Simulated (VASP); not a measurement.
**A vacancy on the Ca site in Ca**

Wanted: what a vacancy on the Ca site costs in Ca and how the lattice relaxes round it.

Method: PBEsol; plane waves and PAW (Ca_pv), in VASP 6.6.1.

This is a report of a sequence of runs, with most program output left out.

### 1. The host crystal

It takes space group Fm-3m (No. 225, cubic). The conventional cell has a = 5.580 Å, b = 5.580 Å, c = 5.580 Å, α = 90.00°, β = 90.00°, γ = 90.00°. Nearest to Ca lie 12 Ca at 3.95 Å.

### 2. Relaxing the host crystal

First cell and atoms are relaxed at a raised cutoff, so that later runs start from this functional's own cell.

File INCAR:

```
SYSTEM = Ca
PREC = Accurate
ENCUT = 350
EDIFF = 1E-06
NELM = 120
ISMEAR = 1
SIGMA = 0.15
LREAL = .FALSE.
ALGO = Normal
GGA = PS
NBANDS = 10
LORBIT = 11
LWAVE = .FALSE.
LCHARG = .FALSE.
KPAR = 8
IBRION = 2
NSW = 40
ISIF = 3
EDIFFG = -0.02
POTIM = 0.4
```

File POSCAR:

```
Ca
1.0
    0.0000000000      2.7900000000      2.7900000000
    2.7900000000      0.0000000000      2.7900000000
    2.7900000000      2.7900000000      0.0000000000
Ca
1
Direct
    0.0000000000      0.0000000000      0.0000000000
```

File KPOINTS:

```
Automatic mesh
0
Gamma
10 10 10
0 0 0
```

PAW data sets: Ca_pv (PBE family, release 64).

On the command line:

```sh
$ mpirun -np 8 vasp_std
```

Run time: 7.6 s. Hardware: 8 MPI ranks of AMD EPYC 7R43, shared host; peak memory 0.95 GiB; 50 s of CPU time.

The k-mesh is coarse for a metal. The PAW data sets were made with PBE, which is usual practice but a small mismatch for other functionals. The run keeps the 48 symmetry operations of its start, so it cannot find a distortion of lower symmetry.

The steps of the relaxation:

```
step  energy less that of the first step (eV)  largest force (eV/Å)  pressure (GPa)  volume (Å³)
   1                                   0.0000                0.0000           -1.12        43.44
   2                                  -0.0081                0.0000           -0.55        41.93
   3                                  -0.0104                0.0000           -0.14        40.92
   4                                  -0.0106                0.0000           -0.02        40.61
```

```
conventional cell, symmetrised  before  after  change
                         a (Å)   5.580  5.456  -2.2 %
                         b (Å)   5.580  5.456  -2.2 %
                         c (Å)   5.580  5.456  -2.2 %
              volume (Å³/atom)   43.44  40.61  -6.5 %
```

Final coordinates:

```xyz
1
Lattice="0.0000 2.7280 2.7280 2.7280 0.0000 2.7280 2.7280 2.7280 0.0000" Properties=species:S:1:pos:R:3 pbc="T T T"
Ca    0.0000    0.0000    0.0000
```

Numbers from this step:

| Quantity | Value |
| --- | --- |
| electronic cycles | 28 |
| electrons | 8 |
| free energy (TOTEN) | -2.124 eV |
| energy at zero smearing | -2.124 eV |
| Fermi energy | 2.322 eV |
| metallic | yes |

The run ended after 4 ionic steps, 0.011 eV below its first step, once forces and stress met EDIFFG = -0.02.

### 3. Relax the host again, on a new basis

The volume changed by more than 5 %, so the plane waves of the start no longer fit; a second relaxation removes that error.

Edit INCAR of step 2 so:

```diff
@@ -16,3 +16,3 @@
 IBRION = 2
-NSW = 40
+NSW = 30
 ISIF = 3
```

File POSCAR:

```
Ca
1.0
    0.0000000000      2.7280470150      2.7280470150
    2.7280470150      0.0000000000      2.7280470150
    2.7280470150      2.7280470150      0.0000000000
Ca
1
Direct
    0.0000000000      0.0000000000      0.0000000000
```

KPOINTS is that of step 2.

On the command line:

```sh
$ mpirun -np 8 vasp_std
```

Run time: 3.6 s. Hardware: 8 MPI ranks; peak memory 0.88 GiB; 20 s of CPU time.

Little changed from the start: no atom moved by 0.005 Å and no cell edge by 0.1 %.

This step gave:

```yaml
electronic_cycles: 11
```

The start already met the threshold, so nothing moved.

### 4. The supercell without the defect

System of this step: Ca. The cell holds 64 atoms: 64 Ca. Its edges and angles: a = 15.432 Å, b = 15.432 Å, c = 15.432 Å, α = 60.0°, β = 60.0°, γ = 60.0°. It derives from Ca.

The same cell, mesh and cutoff without the defect give the energy to subtract and, in a gapped host, the band edges to count from, so that most errors cancel.

File INCAR:

```
SYSTEM = Ca
PREC = Normal
ENCUT = 300
EDIFF = 1E-05
NELM = 120
ISMEAR = 1
SIGMA = 0.2
LREAL = Auto
ALGO = Fast
GGA = PS
NBANDS = 304
LORBIT = 11
LWAVE = .FALSE.
LCHARG = .FALSE.
KPAR = 4
NCORE = 2
```

File POSCAR:

```
Ca
1.0
    0.0000000000     10.9121880600     10.9121880600
   10.9121880600      0.0000000000     10.9121880600
   10.9121880600     10.9121880600      0.0000000000
Ca
64
Direct
    0.0000000000      0.0000000000      0.0000000000
    0.0000000000      0.0000000000      0.2500000000
    0.0000000000      0.0000000000      0.5000000000
    0.0000000000      0.0000000000      0.7500000000
    0.0000000000      0.2500000000      0.0000000000
    0.0000000000      0.2500000000      0.2500000000
    0.0000000000      0.2500000000      0.5000000000
    0.0000000000      0.2500000000      0.7500000000
    0.0000000000      0.5000000000      0.0000000000
    0.0000000000      0.5000000000      0.2500000000
    0.0000000000      0.5000000000      0.5000000000
    0.0000000000      0.5000000000      0.7500000000
    0.0000000000      0.7500000000      0.0000000000
    0.0000000000      0.7500000000      0.2500000000
    0.0000000000      0.7500000000      0.5000000000
    0.0000000000      0.7500000000      0.7500000000
    0.2500000000      0.0000000000      0.0000000000
    0.2500000000      0.0000000000      0.2500000000
    0.2500000000      0.0000000000      0.5000000000
    0.2500000000      0.0000000000      0.7500000000
    0.2500000000      0.2500000000      0.0000000000
    0.2500000000      0.2500000000      0.2500000000
    0.2500000000      0.2500000000      0.5000000000
    0.2500000000      0.2500000000      0.7500000000
    0.2500000000      0.5000000000      0.0000000000
    0.2500000000      0.5000000000      0.2500000000
    0.2500000000      0.5000000000      0.5000000000
    0.2500000000      0.5000000000      0.7500000000
    0.2500000000      0.7500000000      0.0000000000
    0.2500000000      0.7500000000      0.2500000000
    0.2500000000      0.7500000000      0.5000000000
    0.2500000000      0.7500000000      0.7500000000
    0.5000000000      0.0000000000      0.0000000000
    0.5000000000      0.0000000000      0.2500000000
    0.5000000000      0.0000000000      0.5000000000
    0.5000000000      0.0000000000      0.7500000000
    0.5000000000      0.2500000000      0.0000000000
    0.5000000000      0.2500000000      0.2500000000
    0.5000000000      0.2500000000      0.5000000000
    0.5000000000      0.2500000000      0.7500000000
    0.5000000000      0.5000000000      0.0000000000
    0.5000000000      0.5000000000      0.2500000000
    0.5000000000      0.5000000000      0.5000000000
    0.5000000000      0.5000000000      0.7500000000
    0.5000000000      0.7500000000      0.0000000000
    0.5000000000      0.7500000000      0.2500000000
    0.5000000000      0.7500000000      0.5000000000
    0.5000000000      0.7500000000      0.7500000000
    0.7500000000      0.0000000000      0.0000000000
    0.7500000000      0.0000000000      0.2500000000
    0.7500000000      0.0000000000      0.5000000000
    0.7500000000      0.0000000000      0.7500000000
    0.7500000000      0.2500000000      0.0000000000
    0.7500000000      0.2500000000      0.2500000000
    0.7500000000      0.2500000000      0.5000000000
    0.7500000000      0.2500000000      0.7500000000
    0.7500000000      0.5000000000      0.0000000000
    0.7500000000      0.5000000000      0.2500000000
    0.7500000000      0.5000000000      0.5000000000
    0.7500000000      0.5000000000      0.7500000000
    0.7500000000      0.7500000000      0.0000000000
    0.7500000000      0.7500000000      0.2500000000
    0.7500000000      0.7500000000      0.5000000000
    0.7500000000      0.7500000000      0.7500000000
```

File KPOINTS:

```
Automatic mesh
0
Gamma
3 3 3
0 0 0
```

On the command line:

```sh
$ mpirun -np 8 vasp_std
```

The job ended after 5.5 min (8 MPI ranks; peak memory 5.8 GiB).

This step gave:

| Quantity | Value |
| --- | --- |
| electronic cycles | 16 |
| electrons | 512 |
| free energy (TOTEN) | -135.7982 eV |
| energy at zero smearing | -135.7027 eV |
| Fermi energy | 2.295 eV |

The host is treated as a metal, as its relaxation found a gap under 0.3 eV or none, and only the neutral defect is run.

### 5. Relaxing the defect

System of this step: Ca. The cell holds 63 atoms: 63 Ca. Cell: a = 15.432 Å, b = 15.432 Å, c = 15.432 Å, α = 60.0°, β = 60.0°, γ = 60.0°. It derives from Ca. Nearest the centre at fractional (0.000, 0.000, 0.000): Ca28 at 3.86 Å, Ca19 at 3.86 Å, Ca52 at 3.86 Å, Ca1 at 3.86 Å, Ca13 at 3.86 Å, Ca16 at 3.86 Å, Ca4 at 3.86 Å, Ca3 at 3.86 Å.

The host is treated as a metal, since its gap is under 0.3 eV or closed. The run keeps 48 symmetry operations, which cuts the number of k-points but bars distortions that break them. The atoms relax at the host's fixed cell.

File INCAR:

```
SYSTEM = Ca
PREC = Normal
ENCUT = 300
EDIFF = 1E-05
NELM = 120
ISMEAR = 1
SIGMA = 0.2
LREAL = Auto
ALGO = Fast
GGA = PS
NBANDS = 296
LORBIT = 11
LWAVE = .FALSE.
LCHARG = .TRUE.
KPAR = 4
NCORE = 2
IBRION = 2
NSW = 50
ISIF = 2
EDIFFG = -0.03
POTIM = 0.4
MAXMIX = 40
ISYM = 2
```

Edit POSCAR of step 4 so:

```diff
@@ -6,5 +6,4 @@
 Ca
-64
+63
 Direct
-    0.0000000000      0.0000000000      0.0000000000
     0.0000000000      0.0000000000      0.2500000000
```

KPOINTS is that of step 4.

On the command line:

```sh
$ mpirun -np 8 vasp_std
```

The job ended after 9.6 min (8 MPI ranks; peak memory 6.4 GiB; 73 min of CPU time).

The steps of the relaxation:

```
step  energy less that of the first step (eV)  largest force (eV/Å)
   1                                   0.0000                0.0576
   2                                  -0.0009                0.0502
   3                                  -0.0045                0.0335
   4                                  -0.0080                0.0114
```

The atoms that moved most (Å):

```
atom      dx      dy      dz  length
Ca29   0.000   0.022   0.000   0.022
Ca23   0.000   0.000   0.022   0.022
Ca53   0.022   0.000   0.000   0.022
Ca31  -0.022   0.000   0.000   0.022
Ca55   0.000  -0.022   0.000   0.022
Ca61   0.000   0.000  -0.022   0.022
Ca18   0.009   0.004  -0.004   0.010
 Ca6   0.004   0.009  -0.004   0.010
```

Numbers from this step:

- electronic cycles: 36
- electrons: 504
- free energy (TOTEN): -132.4688 eV
- energy at zero smearing: -132.3843 eV
- Fermi energy: 2.225 eV

Valence density in the ac plane at fractional y = 0.000, through the centre, with atoms of Ca within 0.45 Å of it. It is the smooth field of the valence electrons, not physical close to the nuclei.

Ten even steps from '0' (0.0 e/Å³) to '9' (4.2 e/Å³), each cell a mean:
```
0000000000014675200000001367520000000136752000000000
0000000000000011000000000001100000000000110000000000
0000000000000000000000000000000000000000000000000000
0000000000000000000000000000000000000000000000000000
2100000000133210000000013321000000001332100000000133
9730000000159973000000015997300000001599730000000159
6752000000013675200000001367520000000136752000000013
0110000000000011000000000001100000000000110000000000
0000000000000000000000000000000000000000000000000000
0000000000000000000000000000000000000000000000000000
2100000000133210000000013321000000001232100000000133
9730000000159973000000015997300000001599730000000159
6752000000013675200000001367520000000146752000000013
0110000000000011000000000001100000000000110000000000
0000000000000000000000000000000000000000000000000000
0000000000000000000000000000000000000000000000000000
2100000000133210000000012321000000001232100000000123
9730000000159973000000015897300000001599730000000159
6752000000014675200000001367520000000136752000000014
0110000000000011000000000001100000000000110000000000
0000000000000000000000000000000000000000000000000000
0000000000000000000000000000000000000000000000000000
0000000000133210000000013321000000001332100000000000
0000000000159973000000015997300000001599730000000000
```
Columns run along a (15.4 Å), rows up along c (15.4 Å). Atoms in or near the plane, at fractional coordinates: Ca at (0.00, 0.25), Ca at (0.00, 0.50), Ca at (0.00, 0.75), Ca at (0.25, 0.00), Ca at (0.25, 0.25), Ca at (0.25, 0.50), Ca at (0.25, 0.75), Ca at (0.50, 0.00), Ca at (0.50, 0.25), Ca at (0.50, 0.50), Ca at (0.50, 0.75), Ca at (0.75, 0.00), Ca at (0.75, 0.25), Ca at (0.75, 0.50) and more.

The run ended after 4 ionic steps, 0.008 eV below its first step, once the forces on the free atoms met EDIFFG = -0.03.

The 12 first neighbours (Ca) lie 3.86 Å from the site in the perfect crystal and 3.85 Å on average after the relaxation (-0.2 %).

### 6. Putting the energies together

This step: point defect, PBEsol; plane waves and PAW (VASP 6.6.1).

No new run; the numbers come from the runs before.

Numbers from this step:

| Quantity | Value |
| --- | --- |
| formation energy of the neutral defect | 1.198 eV |

Formation energy:

```
formation energy (eV)  largest move (Å)
                1.198           0.02222
```

The formation energy is the energy of the relaxed defect cell less that of the perfect cell, with each removed atom booked to its reference and each added atom taken from it.

References, in eV an atom: Ca -2.120 (the host). They were run at the supercell's cutoff and functional, without U, and count both elements from their own phases.

### 7. Results

* formation energy at charge 0: 1.198 eV

**Reading.** A vacancy on the Ca site costs 1.20 eV, with every exchanged atom at the energy of its element. The 12 first neighbours (Ca) lie 3.86 Å from the site in the perfect crystal and 3.85 Å on average after the relaxation (-0.2 %). With metallic smearing the value can move by tenths of an eV with the k mesh. The supercell of 64 atoms is small, so interactions between images remain.

[Lines on the potential files, build, host, timing and source positions are cut from VASP's logs without a mark.]

[Logs are printed without paths, hosts, clocks, repeated set-up lines and the standing remarks that a program may print on its own settings, such as how far it seeks lower states.]

[Hosts, paths, dates, database ids (printed as entryN), source tags and the programs' standing remarks are cut or masked in the printed files.]

[Runs that stopped without an error message from VASP are left out.]

[In band tables of VASP the shares of atoms and orbitals are scaled to a sum of 1 inside the atoms' spheres.]
